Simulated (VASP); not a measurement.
# PbSe (space group Cmcm): computed properties

These are PBEsol GGA, VASP's PBE PAW potentials (set 64) (plane waves; VASP) values and carry that method's errors.

```yaml
space_group: Cmcm (63)
cell: a = 4.231 Å, b = 11.827 Å, c = 4.423 Å, α = 90.00°, β = 90.00°, γ = 90.00°
volume_per_atom: 27.66 Å³/atom
band gap (over mesh and band path): 0.70 eV
smallest direct gap (over mesh and band path): 0.70 eV
band_edge_character_without_spin_orbit_coupling: direct, Σ0-Γ at 0.29 to Σ0-Γ at 0.29
band_gap_with_spin_orbit_coupling: 0.37 eV
density: 8.59 g/cm³
```

```yaml
crystal:
  lattice:
    - [2.11529, -5.91350, 0.00000]
    - [2.11529, 5.91350, 0.00000]
    - [0.00000, 0.00000, 4.42296]
  atoms:
    - { symbol: Pb, position: [0.62743, 0.37257, 0.75000] }
    - { symbol: Pb, position: [0.37257, 0.62743, 0.25000] }
    - { symbol: Se, position: [0.86601, 0.13399, 0.75000] }
    - { symbol: Se, position: [0.13399, 0.86601, 0.25000] }
```

The path is coarsely sampled, so an indirect gap can come out somewhat too large. Unless said otherwise, spin-orbit coupling is left out, though it shifts the bands of the heavy elements here.

The structure comes from a computed database's PbSe entry (Cmcm); how it stands against other phases isn't given here. It was relaxed first, which changed the volume by -6 %. Symmetry was kept, so distortions that lower it aren't found.
